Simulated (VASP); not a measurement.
# BaZnBiB (an interface model) in VASP: a series of runs

One crystal, BaZnBiB (an interface model), is run at these levels: PBE; tasks: single point.

Program: VASP 6.6.1. These are calculated values, not measurements. Logs are shortened: lines on timing, memory, paths and dates and some standing lists are left out, and cuts for length are marked.

## (1) The structure

The cell holds a interface, 8 atoms: a = 3.944 Å, b = 3.828 Å, c = 16.658 Å, α = 92.29°, β = 92.81°, γ = 59.75°.

The cell was built by a generator and needn't be a form met in nature.

## (2) Single point, PBE

Contents of INCAR:

```
PREC = Accurate
ENCUT = 520
EDIFF = 1E-6
ISMEAR = 1
SIGMA = 0.15
LREAL = False
LASPH = True
NELM = 100
ALGO = Normal
ISIF = 2
LWAVE = False
LCHARG = False
GGA = PE
NBANDS = 50
```

Contents of KPOINTS:

```
regular mesh
0
Gamma
  4 4 1
```

Contents of POSCAR:

```
BaZnBiB
1.0
   -3.9424370000     -0.0259140000      0.0948000000
   -1.9487740000      3.2935520000      0.0757680000
    0.4160410000     -0.1437580000    -16.6519510000
Bi Ba B Zn
2 2 2 2
Direct
    0.7372044994      0.5904004299      0.9315627608
    0.3934301849      0.2647545951      0.7917310775
    0.8710313908      0.1955385214      0.1110990741
    0.8738983985      0.1977139121      0.4445237652
    0.5392632739      0.8624738210      0.6034718739
    0.1783084207      0.5310221671      0.2819143010
    0.5342020942      0.8489885489      0.2766984795
    0.2080122983      0.5288844568      0.6086411186
```

Potentials or basis: VASP PAW PBE potentials, release 64 (Bi_d, Ba_sv, B, Zn).

Launch:

```console
$ cat potpaw_PBE.64/Bi_d/POTCAR potpaw_PBE.64/Ba_sv/POTCAR potpaw_PBE.64/B/POTCAR potpaw_PBE.64/Zn/POTCAR > POTCAR
$ mpirun -np 1 vasp_std > vasp.out
```

OUTCAR:

```text
PREC = Accurate
   ENCUT = 520
   EDIFF = 1E-6
   ISMEAR = 1
   LREAL = False
   LASPH = True
   NELM = 100
   ISIF = 2
   GGA = PE

 ion  position               nearest neighbor table
   1  0.737  0.590  0.932-   2 3.16   2 3.25   2 3.28   3 3.30   3 3.89   3 4.30
   2  0.393  0.265  0.792-   1 3.16   8 3.18   1 3.25   1 3.28
   3  0.871  0.196  0.111-   1 3.30   7 3.48   7 3.51   7 3.68   1 3.89   1 4.30
   4  0.874  0.198  0.445-   5 3.41   5 3.43   8 3.45   6 3.46   7 3.54   8 3.55   7 3.56   8 3.61
                             7 3.65
   5  0.539  0.862  0.603-   8 2.20   8 2.25   8 2.28   4 3.41   4 3.43
   6  0.178  0.531  0.282-   7 2.19   7 2.26   7 2.28   4 3.46
   7  0.534  0.849  0.277-   6 2.19   6 2.26   6 2.28   3 3.48   3 3.51   4 3.54   4 3.56   4 3.65
                             3 3.68
   8  0.208  0.529  0.609-   5 2.20   5 2.25   5 2.28   2 3.18   4 3.45   4 3.55   4 3.61

  LATTYP: Found a triclinic cell.
 ALAT       =     3.9436617596
 B/A-ratio  =     0.9818785547
 C/A-ratio  =     4.2239342090
 COS(alpha) =     0.0103743149
 COS(beta)  =     0.0489415086
 COS(gamma) =     0.5204574477

  Lattice vectors:

 A1 = (  -3.9424370000,  -0.0259140000,   0.0948000000)
 A2 = (  -1.9936630000,  -3.3194660000,   0.0190320000)
 A3 = (  -0.4160410000,   0.1437580000,  16.6519510000)

Analysis of symmetry for initial positions (statically):
=====================================================================
 Subroutine PRICEL returns:
 Original cell was already a primitive cell.

 Routine SETGRP: Setting up the symmetry group for a
 triclinic supercell.

 Subroutine GETGRP returns: Found  1 space group operations
 (whereof  1 operations were pure point group operations)
 out of a pool of  2 trial point group operations.

The static configuration has the point symmetry C_1 .

Analysis of symmetry for dynamics (positions and initial velocities):
=====================================================================
 Subroutine PRICEL returns:
 Original cell was already a primitive cell.

 Routine SETGRP: Setting up the symmetry group for a
 triclinic supercell.

 Subroutine GETGRP returns: Found  1 space group operations
 (whereof  1 operations were pure point group operations)
 out of a pool of  2 trial point group operations.

The dynamic configuration has the point symmetry C_1 .

 Subroutine INISYM returns: Found  1 space group operations
 (whereof  1 operations are pure point group operations),
 and found     1 'primitive' translations

----------------------------------------------------------------------------------------

                                     Primitive cell

  volume of cell :     216.9131

  direct lattice vectors                    reciprocal lattice vectors
    -3.942437000 -0.025914000  0.094800000    -0.252788661 -0.149457848 -0.005025518
    -1.948774000  3.293552000  0.075768000    -0.002052190  0.302470549 -0.002662532
     0.416041000 -0.143758000-16.651951000    -0.001448470  0.000525403 -0.060093748

  length of vectors
     3.943661760  3.827655375 16.657767815     0.293709059  0.302489228  0.060113499

  position of ions in fractional coordinates (direct lattice)
     0.737204499  0.590400430  0.931562761
     0.393430185  0.264754595  0.791731078
     0.871031391  0.195538521  0.111099074
     0.873898399  0.197713912  0.444523765
     0.539263274  0.862473821  0.603471874
     0.178308421  0.531022167  0.281914301
     0.534202094  0.848988549  0.276698479
     0.208012298  0.528884457  0.608641119

  ion indices of the primitive-cell ions
   primitive index   ion index
                 1           1
                 2           2
                 3           3
                 4           4
                 5           5
                 6           6
                 7           7
                 8           8

----------------------------------------------------------------------------------------

 KPOINTS: regular mesh

Automatic generation of k-mesh.
 Grid dimensions read from file:
 generate k-points for:    4    4    1

 Generating k-lattice:

  Cartesian coordinates                     Fractional coordinates (reciprocal lattice)
    -0.063197165 -0.037364462 -0.001256380     0.250000000  0.000000000  0.000000000
    -0.000513048  0.075617637 -0.000665633    -0.000000000  0.250000000  0.000000000
    -0.001448470  0.000525403 -0.060093748    -0.000000000 -0.000000000  1.000000000

  Length of vectors
     0.073427265  0.075622307  0.060113499

  Shift w.r.t. Gamma in fractional coordinates (k-lattice)
     0.000000000  0.000000000  0.000000000

 Subroutine IBZKPT returns following result:
 ===========================================

 Found     10 irreducible k-points:

 Following reciprocal coordinates:
            Coordinates               Weight
  0.000000  0.000000  0.000000      1.000000
  0.250000  0.000000  0.000000      2.000000
  0.500000  0.000000  0.000000      1.000000
  0.000000  0.250000  0.000000      2.000000
  0.250000  0.250000 -0.000000      2.000000
  0.500000  0.250000 -0.000000      2.000000
 -0.250000  0.250000 -0.000000      2.000000
  0.000000  0.500000  0.000000      1.000000
  0.250000  0.500000  0.000000      2.000000
  0.500000  0.500000 -0.000000      1.000000
   k-points           NKPTS =     10   k-points in BZ     NKDIM =     10   number of bands    NBANDS=     50
   number of dos      NEDOS =    301   number of ions     NIONS =      8
   total plane-waves  NPLWV = 105840
   dimension x,y,z NGX =    30 NGY =   28 NGZ =  126
   dimension x,y,z NGXF=    60 NGYF=   56 NGZF=  252
   ions per type =               2   2   2   2
   NGX,Y,Z   is equivalent  to a cutoff of  12.65, 12.16, 12.57 a.u.
   NGXF,Y,Z  is equivalent  to a cutoff of  25.29, 24.32, 25.15 a.u.
 SYSTEM =  unknown system
   PREC   = accura    normal or accurate (medium, high low for compatibility)
   ISTART =      0    job   : 0-new  1-cont  2-samecut
   ICHARG =      2    charge: 1-file 2-atom 10-const
   ISPIN  =      1    spin polarized calculation?
   LNONCOLLINEAR =      F non collinear calculations
   LSORBIT =      F    spin-orbit coupling
   LASPH  =      T    aspherical Exc in radial PAW
   ENCUT  =  520.0 eV  38.22 Ry    6.18 a.u.   7.33  7.12 30.97*2*pi/ulx,y,z
   NELM   =    100;   NELMIN=  2; NELMDL= -5     # of ELM steps
   EDIFF  = 0.1E-05   stopping-criterion for ELM
   LREAL  =      F    real-space projection
   EDIFFG = 0.1E-04   stopping-criterion for IOM
   NSW    =      0    number of steps for IOM
   IBRION =     -1    ionic relax: 0-MD 1-quasi-New 2-CG
   NFREE  =      0    steps in history (QN), initial steepest desc. (CG)
   ISIF   =      2    stress and relaxation
   ISYM   =      2    0-nonsym 1-usesym 2-fastsym
   POTIM  = 0.5000    time-step for ionic-motion
   TEBEG  =    0.0;   TEEND  =   0.0 temperature during run
   PSTRESS=    0.0 pullay stress
   NELECT =      80.0000    total number of electrons
   NUPDOWN=      -1.0000    fix difference up-down
   EMIN   =  10.00;   EMAX   =-10.00  energy-range for DOS
   EFERMI =   0.00;   METHOD = LEGACY
   ISMEAR =     1;   SIGMA  =   0.15  broadening in eV -4-tet -1-fermi 0-gaus
   EFERMI_NEDOS =   21; number of points for ismear=-14 and -15
   IALGO  =     38    algorithm
   IMIX   =      4    mixing-type and parameters
     AMIX     =   0.40;   BMIX     =  1.00
     AMIX_MAG =   1.60;   BMIX_MAG =  1.00
  volume/ion in A,a.u.               =      27.11       182.98
  Fermi-wavevector in a.u.,A,eV,Ry     =   1.174022  2.218580 18.753286  1.378328
  Thomas-Fermi vector in A             =   2.310426
   LORBIT       =      0    0 simple, 1 ext, 2 COOP (PROOUT), +10 PAW based schemes
   GGA     = PE    functional components
   LHFCALC =     F    Hartree Fock is set to
   AEXX    =    0.0000 exact exchange contribution
   IVDW    =     0    specifies the selected vdW correction
   LEPSILON=     F    determine dielectric tensor
   LRPA    =     F    only Hartree local field effects (RPA)
 non-spin polarized calculation
 Methfessel and Paxton  Order N= 1 SIGMA  =   0.15
  energy-cutoff  :      520.00
  volume of cell :      216.91
 maximum number of plane-waves:      5858
 NGX is ok and might be reduce to    30
   NGX = 15   NGY = 15   NGZ = 61

 number of electron      79.9999991 magnetization

 Free energy of the ion-electron system (eV)
  ---------------------------------------------------
  ext. energy  EPLUGINS =         0.00000000
  ---------------------------------------------------
  free energy    TOTEN  =       -23.45582861 eV

  energy without entropy =      -23.43277483  energy(sigma->0) =      -23.44814401

 E-fermi :   3.7164     XC(G=0):  -9.4316

 val. band max:        3.7154512734   @ k =   0.5000   0.0000   0.0000
 cond. band min:       3.7197156191   @ k =   0.0000   0.5000   0.0000
 fundamental gap:      0.0042643457
 Fermi energy:         3.7164466175

 k-point     1 :       0.0000    0.0000    0.0000
  band No.  band energies     occupation
      1     -24.6782      2.00000
      2     -24.5005      2.00000
      3     -19.3659      2.00000
      4     -19.3441      2.00000
      5     -19.3364      2.00000
      6     -19.3134      2.00000
[... 42 lines left out ...]
     49       6.9648      0.00000
     50       7.0114      0.00000

 k-point     2 :       0.2500    0.0000    0.0000
  band No.  band energies     occupation
      1     -24.6086      2.00000
      2     -24.4305      2.00000
      3     -19.3600      2.00000
      4     -19.3517      2.00000
      5     -19.3303      2.00000
      6     -19.3031      2.00000
[... 42 lines left out ...]
     49       7.0182      0.00000
     50       7.6396      0.00000

 k-point     3 :       0.5000    0.0000    0.0000
  band No.  band energies     occupation
      1     -24.5371      2.00000
      2     -24.3586      2.00000
      3     -19.3583      2.00000
      4     -19.3566      2.00000
      5     -19.3267      2.00000
      6     -19.2962      2.00000
[... 360 lines left out ...]
     49       7.1382      0.00000
     50       7.4124      0.00000

 k-point    10 :       0.5000    0.5000   -0.0000
  band No.  band energies     occupation
      1     -24.5262      2.00000
      2     -24.3478      2.00000
      3     -19.3690      2.00000
      4     -19.3320      2.00000
      5     -19.3267      2.00000
      6     -19.2981      2.00000
[... 42 lines left out ...]
     49       7.1636      0.00000
     50       7.3408      0.00000

------------------------ aborting loop because EDIFF is reached ----------------------------------------

  FORCE on cell =-STRESS in cart. coord.  units (eV):
  Direction    XX          YY          ZZ          XY          YZ          ZX
  --------------------------------------------------------------------------------------
  -------------------------------------------------------------------------------------
  Total       -1.5819914     -1.5345050     -5.4324278      0.0077530      0.9523752      0.2311314
  in kB      -11.6850049    -11.3342577    -40.1253416      0.0572654      7.0344937      1.7071975
  external PRESSURE =     -21.0482014 kB  Pullay stress =       0.0000000 kB

 VOLUME and BASIS-vectors are now :
 -----------------------------------------------------------------------------
  energy-cutoff  :      520.00
  volume of cell :      216.91
      direct lattice vectors                 reciprocal lattice vectors
    -3.942437000 -0.025914000  0.094800000    -0.252788661 -0.149457848 -0.005025518
    -1.948774000  3.293552000  0.075768000    -0.002052190  0.302470549 -0.002662532
     0.416041000 -0.143758000-16.651951000    -0.001448470  0.000525403 -0.060093748

 POSITION                                       TOTAL-FORCE (eV/Angst)
 -----------------------------------------------------------------------------------
     -3.66937      1.79149    -15.39772        -0.152717      0.374816     -0.132850
     -1.73763      0.74797    -13.12651         0.080240     -0.146041      0.916220
     -3.76882      0.60547     -1.75263         0.157162     -0.400704     -0.792732
     -3.64565      0.56463     -7.30436        -0.005850      0.043950      0.011372
     -3.55571      2.73987     -9.93251        -0.048772     -0.126827      0.234442
     -1.62052      1.70380     -4.63729        -0.172834     -0.156241      0.135774
     -3.64543      2.74257     -4.49260         0.168266      0.182609     -0.135916
     -1.59753      1.64902    -10.07527        -0.025494      0.228438     -0.236309
 -----------------------------------------------------------------------------------
    total drift:                               -0.001277      0.000789     -0.000421

  FREE ENERGIE OF THE ION-ELECTRON SYSTEM (eV)
  ---------------------------------------------------
  free  energy   TOTEN  =       -23.4558286069 eV

  energy  without entropy=      -23.4327748285  energy(sigma->0) =      -23.44814401
```

Run time: 85 s. Hardware: 1 thread of Intel Xeon 6975P-C (Granite Rapids), shared host; peak memory 0.37 GiB.

What came out:

```
Free energy            : -23.4558 eV
Pressure               : -2.1 GPa
Largest force          : 0.931 eV/Å
Band gap on the k mesh : none (metal or under the smearing width)
```

Forces in eV/Å, atoms in the order of the input:
```
Bi  -0.153  0.375 -0.133
Bi   0.080 -0.146  0.916
Ba   0.157 -0.401 -0.793
Ba  -0.006  0.044  0.011
B   -0.049 -0.127  0.234
B   -0.173 -0.156  0.136
Zn   0.168  0.183 -0.136
Zn  -0.025  0.228 -0.236
```

Stress tensor (GPa, compression positive):
```
-1.17  0.01  0.17
 0.01 -1.13  0.70
 0.17  0.70 -4.01
```

Caveat: the k mesh is coarse (spacing up to 0.48 Å⁻¹), so the values aren't converged; spin-orbit coupling is left out, which moves the levels of the heavy elements.

## (3) Single point, PBE

Contents of INCAR:

```
PREC = Accurate
ENCUT = 520
EDIFF = 1E-7
ISMEAR = 1
SIGMA = 0.15
LREAL = F
LASPH = T
NELM = 100
ALGO = Normal
ISIF = 2
LWAVE = F
LCHARG = T
GGA = PE
LELF = T
LVHAR = T
NBANDS = 50
```

KPOINTS is that of step 2.

Contents of POSCAR:

```
BaZnBiB
1.0
   -3.9424370000     -0.0259140000      0.0948000000
   -1.9487740000      3.2935520000      0.0757680000
    0.4160410000     -0.1437580000    -16.6519510000
Bi Ba B Zn
2 2 2 2
Direct
    0.7371871709      0.5943406776      0.9315130911
    0.3951668659      0.2641005035      0.7889118330
    0.8680036715      0.1963515610      0.1141128096
    0.8776792176      0.1943160076      0.4454200547
    0.5452246850      0.8495660486      0.5957999288
    0.1859452396      0.5169707556      0.2856222342
    0.5314721949      0.8384117970      0.2763135292
    0.2014154971      0.5388449066      0.6106389810
```

Potentials or basis: VASP PAW PBE potentials, release 64 (Bi_d, Ba_sv, B, Zn).

Launch:

```console
$ cat potpaw_PBE.64/Bi_d/POTCAR potpaw_PBE.64/Ba_sv/POTCAR potpaw_PBE.64/B/POTCAR potpaw_PBE.64/Zn/POTCAR > POTCAR
$ mpirun -np 1 vasp_std > vasp.out
```

Run time: 94 s. Hardware: 1 thread of Intel Xeon 6975P-C (Granite Rapids), shared host; peak memory 0.36 GiB.

The run converged. Its results:

* Free energy: -23.5568 eV
* Pressure: -2.3 GPa
* Largest force: 0.940 eV/Å
* Band gap on the k mesh: none (metal or under the smearing width)

Forces on the atoms (eV/Å):
```
Bi  -0.098  0.342 -0.308
Bi   0.032 -0.148  0.928
Ba   0.155 -0.377 -0.628
Ba   0.025  0.068  0.028
B   -0.022  0.087  0.028
B   -0.089 -0.128  0.242
Zn   0.051  0.166 -0.272
Zn  -0.053 -0.011 -0.018
```

Stress tensor (GPa, compression positive):
```
-1.84  0.02  0.19
 0.02 -1.37  0.62
 0.19  0.62 -3.72
```

Levels at points of the mesh, in eV from the Fermi level:
```
           k point  band 39  band 40  band 41  band 42  band 43  band 44
(0.00, 0.00, 0.00)     1.33     1.42     1.49     1.74     1.82     2.21
(0.50, 0.00, 0.00)    -0.29    -0.12    -0.03     0.04     0.29     0.53
(0.00, 0.50, 0.00)    -0.64    -0.36    -0.34     0.00     0.17     0.69
(0.50, 0.50, 0.00)    -0.29    -0.19    -0.09     0.01     0.14     0.21
```

Caveat: the k mesh is coarse (spacing up to 0.48 Å⁻¹), so the values aren't converged; spin-orbit coupling is left out, which moves the levels of the heavy elements.

## (4) Single point, PBE

Contents of INCAR:

```
SYSTEM = BaZnBiB
ALGO = Normal
EDIFF = 1E-6
ENCUT = 520
GGA = PE
ISIF = 2
ISMEAR = 1
LASPH = .True.
LCHARG = .False.
LREAL = .False.
LWAVE = .False.
NBANDS = 50
NELM = 100
PREC = Accurate
SIGMA = 0.15
```

Contents of KPOINTS:

```
k-points
0
Gamma
  4 4 1
  0 0 0
```

Contents of POSCAR:

```
BaZnBiB
1.0
   -3.9424370000     -0.0259140000      0.0948000000
   -1.9487740000      3.2935520000      0.0757680000
    0.4160410000     -0.1437580000    -16.6519510000
Bi Ba B Zn
2 2 2 2
Direct
    0.7368606896      0.6000622397      0.9318589701
    0.3969502317      0.2626914613      0.7850514026
    0.8654959301      0.1941220158      0.1181881481
    0.8810825296      0.1914604634      0.4462890385
    0.5487831140      0.8440240251      0.5871871501
    0.2057547558      0.4909147595      0.2842510274
    0.5268839169      0.8305571613      0.2768161070
    0.1956025017      0.5488199840      0.6126359073
```

Launch:

```console
$ cat potpaw_PBE.64/Bi_d/POTCAR potpaw_PBE.64/Ba_sv/POTCAR potpaw_PBE.64/B/POTCAR potpaw_PBE.64/Zn/POTCAR > POTCAR
$ mpirun -np 1 vasp_std > vasp.out
```

Run time: 84 s. Hardware: 1 thread of Intel Xeon 6975P-C (Granite Rapids), shared host; peak memory 0.37 GiB.

Results (log left out):

```
Free energy            : -23.6524 eV
Pressure               : -2.5 GPa
Largest force          : 0.898 eV/Å
Band gap on the k mesh : none (metal or under the smearing width)
```

Forces on the atoms (eV/Å):
```
Bi  -0.057  0.281 -0.461
Bi  -0.007 -0.141  0.887
Ba   0.171 -0.348 -0.470
Ba   0.068  0.059  0.070
B    0.001  0.174 -0.233
B    0.037  0.069  0.271
Zn  -0.120  0.020 -0.291
Zn  -0.094 -0.112  0.227
```

Stress tensor (GPa, compression positive):
```
-2.44  0.08  0.28
 0.08 -1.49  0.59
 0.28  0.59 -3.56
```

Levels at points of the mesh, in eV from the Fermi level:
```tsv
k point	band 38	band 39	band 40	band 41	band 42	band 43	band 44	band 45
(0.00, 0.00, 0.00)	0.96	1.35	1.39	1.60	1.69	1.89	2.24	2.34
(0.50, 0.00, 0.00)	-0.72	-0.25	-0.18	-0.08	0.07	0.35	0.51	1.36
(0.00, 0.50, 0.00)	-0.90	-0.58	-0.36	-0.31	0.02	0.17	0.66	0.84
(0.50, 0.50, 0.00)	-0.77	-0.26	-0.20	-0.08	0.01	0.15	0.22	1.61
```

Caveat: the k mesh is coarse (spacing up to 0.48 Å⁻¹), so the values aren't converged; spin-orbit coupling is left out, which moves the levels of the heavy elements.
